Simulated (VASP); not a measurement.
# A VASP study of CoO (r2SCAN): structure first, properties next, part 2 of 6

Aim: relax CoO, then compute properties on the relaxed cell. The start is a cell from a database of measured crystal structures.

VASP 6.6.1, plane waves and PAW; the level of theory is named at each step.

So far, gap on the k-mesh (eV): step 3 (magnetic start: antiferromagnetic, q = (0, 0, 1/2)) 0.921.

**4. Magnetic start: antiferromagnetic, q = (1/2, 1/2, 0)**

Level of this step: r2SCAN, spin-polarised from an antiferromagnetic start; plane waves and PAW (Co, O) (VASP).

Next, a pattern with opposite moments, which needs a doubled cell; q is given in the reciprocal vectors of the primitive cell.

Contents of INCAR:

```
SYSTEM = CoO
PREC = Accurate
ENCUT = 520
EDIFF = 1E-06
NELM = 100
ISMEAR = 0
SIGMA = 0.05
LREAL = .FALSE.
ALGO = Normal
METAGGA = R2SCAN
LASPH = .TRUE.
NBANDS = 23
ISPIN = 2
MAGMOM = 2 -2 0 0
LMAXMIX = 4
LORBIT = 11
LWAVE = .FALSE.
LCHARG = .FALSE.
KPAR = 4
ISIF = 2
```

Contents of POSCAR:

```
CoO
1.0
    2.1315000000      2.1315000000      0.0000000000
   -2.1315000000      2.1315000000      0.0000000000
    0.0000000000      0.0000000000      4.2630000000
Co O
2 2
Direct
    0.0000000000      0.0000000000      0.0000000000
    0.5000000000      0.5000000000      0.5000000000
    0.0000000000      0.0000000000      0.5000000000
    0.5000000000      0.5000000000      0.0000000000
```

Contents of KPOINTS:

```
Automatic mesh
0
Gamma
7 7 5
0 0 0
```

The projector-augmented-wave data sets are Co and O (PBE family, release 64).

Run with:

```
$ mpirun -np 4 vasp_std
```

What it wrote:

```text
[... set-up lines as in an earlier step ...]
 entering main loop
       N       E                     dE             d eps       ncg     rms          rms(c)
DAV:   1     0.228641819572E+03    0.22864E+03   -0.14349E+04  2760   0.163E+03
DAV:   2    -0.273005939127E+02   -0.25594E+03   -0.23329E+03  2942   0.357E+02
DAV:   3    -0.526452631045E+02   -0.25345E+02   -0.24305E+02  3278   0.132E+02
DAV:   4    -0.532479852546E+02   -0.60272E+00   -0.60094E+00  3131   0.211E+01
DAV:   5    -0.532709013006E+02   -0.22916E-01   -0.22914E-01  3977   0.370E+00    0.243E+01
DAV:   6    -0.436726829406E+02    0.95982E+01   -0.56269E+01  3613   0.115E+02    0.292E+01
DAV:   7    -0.419080787912E+02    0.17646E+01   -0.21639E+01  3242   0.839E+01    0.119E+01
DAV:   8    -0.421784542681E+02   -0.27038E+00   -0.20258E+00  3220   0.124E+01    0.622E+00
DAV:   9    -0.421817446853E+02   -0.32904E-02   -0.56791E-01  4277   0.114E+01    0.233E+00
DAV:  10    -0.421967895323E+02   -0.15045E-01   -0.13253E-01  3571   0.556E+00    0.114E+00
DAV:  11    -0.421965315969E+02    0.25794E-03   -0.45774E-02  4190   0.260E+00    0.667E-01
DAV:  12    -0.422001361766E+02   -0.36046E-02   -0.57710E-03  3479   0.905E-01    0.293E-01
DAV:  13    -0.422009356590E+02   -0.79948E-03   -0.91020E-04  3959   0.413E-01    0.236E-01
DAV:  14    -0.422017099870E+02   -0.77433E-03   -0.12103E-03  3716   0.536E-01    0.483E-02
DAV:  15    -0.422017397385E+02   -0.29752E-04   -0.21840E-04  3445   0.161E-01    0.336E-02
DAV:  16    -0.422017495784E+02   -0.98399E-05   -0.14587E-05  4019   0.554E-02    0.174E-02
DAV:  17    -0.422017594434E+02   -0.98650E-05   -0.54686E-06  3949   0.387E-02    0.811E-03
DAV:  18    -0.422017627968E+02   -0.33533E-05   -0.18198E-06  2275   0.155E-02    0.339E-03
DAV:  19    -0.422017630814E+02   -0.28462E-06   -0.83615E-07  1627   0.115E-02
   1 F= -.42201763E+02 E0= -.42200281E+02  d E =-.296495E-02  mag=     0.0000
```

It took 49 s on 4 MPI ranks of Intel Xeon Platinum 8259CL at 2.50GHz (Skylake/Cascade Lake), shared host; peak memory 0.74 GiB.

Parts of OUTCAR (step 4):

```text
  LATTYP: Found a simple tetragonal cell.
 ALAT       =     3.0143962082
 C/A-ratio  =     1.4142135624

 Subroutine GETGRP returns: Found 16 space group operations
 (whereof 16 operations were pure point group operations)

The static configuration has the point symmetry D_4h.

 Found     30 irreducible k-points:

   k-points           NKPTS =     30   k-points in BZ     NKDIM =     30   number of bands    NBANDS=     23

   dimension x,y,z NGX =    24 NGY =   24 NGZ =   32
   dimension x,y,z NGXF=    48 NGYF=   48 NGZF=   64

   ENCUT  =  520.0 eV  38.22 Ry    6.18 a.u.   5.60  5.60  7.93*2*pi/ulx,y,z

   NELECT =      30.0000    total number of electrons

 E-fermi :   7.6834

 spin component 1
 k-point     1 :       0.0000    0.0000    0.0000
  band No.  band energies     occupation
    ...
     12       5.1887      1.00000
     13       5.1887      1.00000
     14       6.9633      1.00000
     15       7.1221      1.00000
     16       7.1221      1.00000
     17       8.3966      0.00000
     18       9.4700      0.00000
     19      10.2549      0.00000
     20      14.6331      0.00000
     21      18.6884      0.00000
    ...

 k-point     2 :       0.1429    0.0000    0.0000
  band No.  band energies     occupation
    ...
     12       5.2748      1.00000
     13       5.5806      1.00000
     14       7.1042      1.00000
     15       7.1870      1.00000
     16       7.3559      1.00000
     17       8.9017      0.00000
     18      10.1271      0.00000
     19      10.6173      0.00000
     20      15.2242      0.00000
     21      18.6505      0.00000
    ...

 k-point     3 :       0.2857    0.0000    0.0000
  band No.  band energies     occupation
    ...
     11       5.3107      1.00000
     12       5.9376      1.00000
     13       6.3668      1.00000
     14       7.0606      1.00000
     15       7.3379      1.00000
     16       8.0368      0.00000
     17       9.9091      0.00000
     18      10.3674      0.00000
     19      12.2972      0.00000
     20      16.6010      0.00000
    ...

 k-point     4 :       0.4286    0.0000    0.0000
  band No.  band energies     occupation
    ...
     11       5.3835      1.00000
     12       6.1273      1.00000
     13       7.0215      1.00000
     14       7.1161      1.00000
     15       7.4639      1.00000
     16       8.5698      0.00000
     17      10.4377      0.00000
     18      10.6719      0.00000
     19      14.1372      0.00000
     20      15.9888      0.00000
    ...

  Total       -2.2958144     -2.2958144      1.4691921      0.0000000     -0.0000000      0.0000000
  in kB      -94.9579573    -94.9579573     60.7677507      0.0000000     -0.0000000      0.0000000
  external PRESSURE =     -43.0493880 kB  Pullay stress =       0.0000000 kB

  energy-cutoff  :      520.00
  volume of cell :       38.74
      direct lattice vectors                 reciprocal lattice vectors
     2.131500000  2.131500000  0.000000000     0.234576589  0.234576589  0.000000000
    -2.131500000  2.131500000  0.000000000    -0.234576589  0.234576589  0.000000000
     0.000000000  0.000000000  4.263000000     0.000000000  0.000000000  0.234576589

 POSITION                                       TOTAL-FORCE (eV/Angst)
 -----------------------------------------------------------------------------------
      0.00000      0.00000      0.00000        -0.000000      0.000000     -0.000000
      0.00000      2.13150      2.13150        -0.000000      0.000000     -0.000000
      0.00000      0.00000      2.13150         0.000000     -0.000000     -0.000000
      0.00000      2.13150      0.00000         0.000000      0.000000      0.000000
 -----------------------------------------------------------------------------------
    total drift:                                0.000000     -0.000000     -0.000000

  FREE ENERGIE OF THE ION-ELECTRON SYSTEM (eV)
  ---------------------------------------------------
  free  energy   TOTEN  =       -42.2017630814 eV

  energy  without entropy=      -42.1987981303  energy(sigma->0) =      -42.20028061

 total charge
# of ion       s       p       d       tot
------------------------------------------
    1        0.295   0.363   7.118   7.776
    2        0.295   0.363   7.118   7.776
    3        1.557   3.471   0.000   5.028
    4        1.557   3.471   0.000   5.028
--------------------------------------------------
tot          3.704   7.668  14.236  25.608

 magnetization (x)
# of ion       s       p       d       tot
------------------------------------------
    1        0.030   0.026   2.567   2.623
    2       -0.030  -0.026  -2.567  -2.623
    3       -0.013  -0.151   0.000  -0.163
    4        0.013   0.151   0.000   0.163
--------------------------------------------------
tot         -0.000  -0.000   0.000  -0.000

[... 6 further parts left out ...]
```

At this level the cell is under a tension of 4.3 GPa, so at these settings it is away from equilibrium.

This step gave:

```yaml
irreducible_k_points: 30
symmetry_operations: 16
free_energy_toten: -42.20 eV
energy_at_zero_smearing: -42.20 eV
fermi_energy: 7.683 eV
pressure: -4.305 GPa
metallic_judged_on_the_points_sampled: yes
```

Spin moment in the PAW sphere by atom:

```csv
atom,spin moment in the PAW sphere (μB)
Co1,2.62
Co2,-2.62
O3,-0.16
O4,0.16
```

The energy lies -26.9 meV an atom from the first pattern. The run ends antiferromagnetic with a largest moment of 2.62 μB, and the mesh shows no gap.

**5. The orders side by side**

This step: collinear orders at r2SCAN; plane waves and PAW (VASP 6.6.1).

No new run; the numbers come from the runs before.

Patterns, by row:

```
                               start  atoms  energy less that of the first (meV/atom)  largest site moment (μB)          end state
                       ferromagnetic      2                                         0                      2.69      ferromagnetic
  antiferromagnetic, q = (0, 0, 1/2)      4                                    -181.2                      2.59  antiferromagnetic
antiferromagnetic, q = (1/2, 1/2, 0)      4                                     -26.9                      2.62  antiferromagnetic
```

The session goes on in the lowest magnetic state found: antiferromagnetic, q = (0, 0, 1/2). So wide a spread can hold unlike occupations of d or f shells as well as the order. The patterns fill cells of other size, so they are sampled unlike, which blurs small differences between them. The next one lies 154.4 meV an atom higher.

**6. Full relaxation (r2SCAN)**

This step: r2SCAN, spin-polarised from an antiferromagnetic start; plane waves and PAW (Co, O) (VASP 6.6.1).

Properties are meant for the cell that this level of theory prefers, so cell and atoms are relaxed first (ISIF = 3) until forces and stress are small; EDIFFG sets the threshold.

INCAR: that of step 4 with these lines changed.

```diff
@@ -13,3 +13,3 @@
 ISPIN = 2
-MAGMOM = 2 -2 0 0
+MAGMOM = 2.59 -2.59 0 0
 LMAXMIX = 4
@@ -19,2 +19,5 @@
 KPAR = 4
-ISIF = 2
+IBRION = 2
+NSW = 60
+ISIF = 3
+EDIFFG = -0.01
```

Contents of POSCAR:

```
CoO
1.0
    0.0000000000      2.1315000000      2.1315000000
    2.1315000000      0.0000000000      2.1315000000
    4.2630000000      4.2630000000      0.0000000000
Co O
2 2
Direct
    0.0000000000      0.0000000000      0.0000000000
    0.0000000000      0.0000000000      0.5000000000
    0.5000000000      0.5000000000      0.2500000000
    0.5000000000      0.5000000000      0.7500000000
```

Contents of KPOINTS:

```
Automatic mesh
0
Gamma
11 11 11
0 0 0
```

Run with:

```
$ mpirun -np 4 vasp_std
```

What it wrote:

```text
[... set-up lines as in an earlier step ...]
 entering main loop
       N       E                     dE             d eps       ncg     rms          rms(c)
DAV:   1     0.226166120989E+03    0.22617E+03   -0.14417E+04 13624   0.163E+03
DAV:   2    -0.278776725323E+02   -0.25404E+03   -0.23084E+03 14146   0.357E+02
DAV:   3    -0.537118344369E+02   -0.25834E+02   -0.24755E+02 16092   0.133E+02
DAV:   4    -0.543377800723E+02   -0.62595E+00   -0.62414E+00 15256   0.215E+01
DAV:   5    -0.543608088522E+02   -0.23029E-01   -0.23027E-01 19126   0.372E+00    0.229E+01
DAV:   6    -0.442913818366E+02    0.10069E+02   -0.50355E+01 17559   0.120E+02    0.320E+01
DAV:   7    -0.421004087164E+02    0.21910E+01   -0.23970E+01 15064   0.862E+01    0.119E+01
DAV:   8    -0.422376821828E+02   -0.13727E+00   -0.17716E+00 16080   0.107E+01    0.631E+00
DAV:   9    -0.425712399649E+02   -0.33356E+00   -0.21310E+00 21259   0.134E+01    0.338E+00
DAV:  10    -0.426538123039E+02   -0.82572E-01   -0.16591E-01 19588   0.507E+00    0.263E+00
DAV:  11    -0.427561343781E+02   -0.10232E+00   -0.11436E-01 21134   0.661E+00    0.134E+00
DAV:  12    -0.427992608468E+02   -0.43126E-01   -0.29617E-02 20246   0.240E+00    0.800E-01
DAV:  13    -0.428135281679E+02   -0.14267E-01   -0.82932E-03 20316   0.119E+00    0.466E-01
DAV:  14    -0.428172413062E+02   -0.37131E-02   -0.26309E-03 19380   0.600E-01    0.183E-01
DAV:  15    -0.428177262264E+02   -0.48492E-03   -0.11041E-03 19487   0.498E-01    0.513E-02
DAV:  16    -0.428177744140E+02   -0.48188E-04   -0.14220E-04 18592   0.178E-01    0.243E-02
DAV:  17    -0.428177709621E+02    0.34519E-05   -0.94867E-06 18533   0.527E-02    0.108E-02
DAV:  18    -0.428177737764E+02   -0.28143E-05   -0.87011E-06 15776   0.475E-02    0.647E-03
DAV:  19    -0.428177769618E+02   -0.31853E-05   -0.25470E-06  9806   0.298E-02    0.427E-03
DAV:  20    -0.428177766626E+02    0.29916E-06   -0.49456E-07  7122   0.141E-02
   1 F= -.42817777E+02 E0= -.42817777E+02  d E =-.428178E+02  mag=    -0.0000
 curvature:   0.00 expect dE= 0.000E+00 dE for cont linesearch  0.000E+00
 trial: gam= 0.00000 g(F)=  0.129E-58 g(S)=  0.452E-01 ort = 0.000E+00 (trialstep = 0.100E+01)
 search vector abs. value=  0.452E-01
 bond charge predicted
       N       E                     dE             d eps       ncg     rms          rms(c)
DAV:   1    -0.431589467306E+02   -0.34117E+00   -0.67795E+00 13636   0.338E+01    0.432E+00
DAV:   2    -0.428463466968E+02    0.31260E+00   -0.74432E-01 16286   0.112E+01    0.249E+00
DAV:   3    -0.428323482593E+02    0.13998E-01   -0.59506E-02 15409   0.298E+00    0.144E+00
DAV:   4    -0.428274882648E+02    0.48600E-02   -0.33525E-03 15623   0.724E-01    0.597E-01
DAV:   5    -0.428248305133E+02    0.26578E-02   -0.17412E-03 18104   0.518E-01    0.926E-02
DAV:   6    -0.428249249103E+02   -0.94397E-04   -0.14222E-04 15308   0.140E-01    0.400E-02
DAV:   7    -0.428249168407E+02    0.80697E-05   -0.26595E-05 16193   0.809E-02    0.325E-02
DAV:   8    -0.428249217128E+02   -0.48721E-05   -0.45927E-06 15819   0.238E-02    0.604E-03
DAV:   9    -0.428249223383E+02   -0.62550E-06   -0.65457E-07  8046   0.125E-02
   2 F= -.42824922E+02 E0= -.42824922E+02  d E =-.714568E-02  mag=    -0.0000
 trial-energy change:   -0.007146  1 .order   -0.006604   -0.045236    0.032029
 step:   0.5956(harm=  0.5855)  dis= 0.00000  next Energy=   -42.831363 (dE=-0.136E-01)
 bond charge predicted
       N       E                     dE             d eps       ncg     rms          rms(c)
DAV:   1    -0.428853314846E+02   -0.60410E-01   -0.11300E+00 14376   0.139E+01    0.174E+00
DAV:   2    -0.428351587766E+02    0.50173E-01   -0.11929E-01 16264   0.457E+00    0.105E+00
DAV:   3    -0.428328079726E+02    0.23508E-02   -0.91733E-03 15508   0.124E+00    0.596E-01
DAV:   4    -0.428319082057E+02    0.89977E-03   -0.57395E-04 15665   0.291E-01    0.254E-01
DAV:   5    -0.428314457131E+02    0.46249E-03   -0.29149E-04 16974   0.212E-01    0.373E-02
DAV:   6    -0.428314330598E+02    0.12653E-04   -0.22571E-05 17545   0.689E-02    0.147E-02
DAV:   7    -0.428314335051E+02   -0.44528E-06   -0.51468E-06 15784   0.348E-02
   3 F= -.42831434E+02 E0= -.42831434E+02  d E =-.136568E-01  mag=     0.0000
 curvature:  -0.29 expect dE=-0.222E-04 dE for cont linesearch -0.578E-06
 trial: gam=-0.00493 g(F)=  0.852E-59 g(S)=  0.757E-04 ort = 0.299E-03 (trialstep = 0.919E+00)
 search vector abs. value=  0.739E-04
 reached required accuracy - stopping structural energy minimisation
```

Elapsed: 8.1 min, on 4 MPI ranks; peak memory 1.4 GiB; 32 min of CPU time.

From OUTCAR (step 6):

```text
   k-points           NKPTS =    146   k-points in BZ     NKDIM =    146   number of bands    NBANDS=     23

   NELECT =      30.0000    total number of electrons

 E-fermi :   8.2409

 spin component 1
 k-point     1 :       0.0000    0.0000    0.0000
  band No.  band energies     occupation
    ...
     11       5.3052      1.00000
     12       6.0599      1.00000
     13       6.0600      1.00000
     14       7.0644      1.00000
     15       7.0663      1.00000
     16       9.0515      0.00000
     17       9.9737      0.00000
     18      10.8943      0.00000
     19      10.8949      0.00000
     20      13.8727      0.00000
    ...

 k-point     2 :       0.0909    0.0000    0.0000
  band No.  band energies     occupation
    ...
     11       5.5742      1.00000
     12       6.2902      1.00000
     13       6.3350      1.00000
     14       7.0475      1.00000
     15       7.1510      1.00000
     16       9.0581      0.00000
     17      10.5537      0.00000
     18      10.7531      0.00000
     19      10.7967      0.00000
     20      14.4173      0.00000
    ...

  Total       -0.0035675     -0.0035675     -0.0035675     -0.0322555      0.0322555      0.0322555
  in kB       -0.1511563     -0.1511563     -0.1511563     -1.3666850      1.3666850      1.3666850
  external PRESSURE =      -0.1511563 kB  Pullay stress =       0.0000000 kB

 POSITION                                       TOTAL-FORCE (eV/Angst)
 -----------------------------------------------------------------------------------
      0.00000      0.00000      0.00000         0.000000      0.000000     -0.000000
      2.11342      2.11342      0.00204         0.000000      0.000000     -0.000000
      2.11444      2.11444      2.11648         0.000000      0.000000      0.000000
      4.22786      4.22786      2.11851        -0.000000     -0.000000     -0.000000
 -----------------------------------------------------------------------------------
    total drift:                                0.000000     -0.000000     -0.000000

  FREE ENERGIE OF THE ION-ELECTRON SYSTEM (eV)
  ---------------------------------------------------
  free  energy   TOTEN  =       -42.8314335051 eV

  energy  without entropy=      -42.8314335051  energy(sigma->0) =      -42.83143351

 reached required accuracy - stopping structural energy minimisation

 magnetization (x)
# of ion       s       p       d       tot
------------------------------------------
    1        0.008   0.004   2.571   2.584
    2       -0.008  -0.004  -2.571  -2.584
    3        0.000   0.000   0.000   0.000
    4        0.000   0.000   0.000   0.000
--------------------------------------------------
tot          0.000   0.000   0.000   0.000

[... 5 parts as in an earlier step ...]

[... 11 further parts left out ...]
```

The magnetic order is the lowest of the few collinear ones that converged above; longer or canted patterns were not tried. The cell is doubled for it, so bands and modes from the zone boundary of the chemical cell fold onto Γ and the labels are those of the larger cell. The run keeps the 12 symmetry operations of its start, so it cannot find a distortion of lower symmetry.

Relaxation path:

```
step  energy less that of the first step (eV)  largest force (eV/Å)  pressure (GPa)  volume (Å³)
   1                                   0.0000                0.0000           -4.61        38.74
   2                                  -0.0071                0.0000            3.43        37.20
   3                                  -0.0137                0.0000           -0.02        37.81
```

| cell as run | before | after | change |
| --- | --- | --- | --- |
| a (Å) | 3.014 | 2.992 | -0.8 % |
| b (Å) | 3.014 | 2.992 | -0.8 % |
| c (Å) | 6.029 | 5.978 | -0.8 % |
| α (°) | 60.00 | 59.97 | -0.1 % |
| β (°) | 60.00 | 59.97 | -0.1 % |
| volume (Å³/atom) | 9.68 | 9.45 | -2.4 % |

The relaxed structure:

```xyz
4
Lattice="0.0000 2.1155 2.1155 2.1155 0.0000 2.1155 4.2268 4.2268 0.0041" Properties=species:S:1:pos:R:3 pbc="T T T"
Co    0.0000    0.0000    0.0000
Co    2.1134    2.1134    0.0020
O     2.1144    2.1144    2.1165
O     4.2279    4.2279    2.1185
```

Numbers from this step:

* irreducible k-points: 146
* symmetry operations: 12
* free energy (TOTEN): -42.83 eV
* Fermi energy: 8.241 eV
* pressure: -0.01512 GPa
* metallic, judged on the points sampled: no
* valence top at k: 0.4545, 0, 0
* conduction bottom at k: 0, 0, 0.4545
* least direct gap at k: 0.4545, 0, 0
* SCF cycles over all ionic steps: 36
* gap on the k-mesh: 0.8646 eV
* least direct gap on the k-mesh: 1.398 eV

Spin moment in the PAW sphere by atom:

| atom | spin moment in the PAW sphere (μB) |
| --- | --- |
| Co1 | 2.58 |
| Co2 | -2.58 |
| O3 | 0.00 |
| O4 | 0.00 |

It ends with forces that vanish by symmetry and a pressure of -0.02 GPa.

(Continued in part 3 of 6.)

[Lines on the potential files, build, host, timing and source positions are cut from VASP's logs without a mark.]

[Logs are printed without paths, hosts, clocks, repeated set-up lines and the standing remarks that a program may print on its own settings, such as how far it seeks lower states.]

[Hosts, paths, dates, database ids (printed as entryN), source tags and the programs' standing remarks are cut or masked in the printed files.]

[A measured line is paired with the nearest computed mode of its activity, which favours agreement.]

[In band tables of VASP the shares of atoms and orbitals are scaled to a sum of 1 inside the atoms' spheres.]
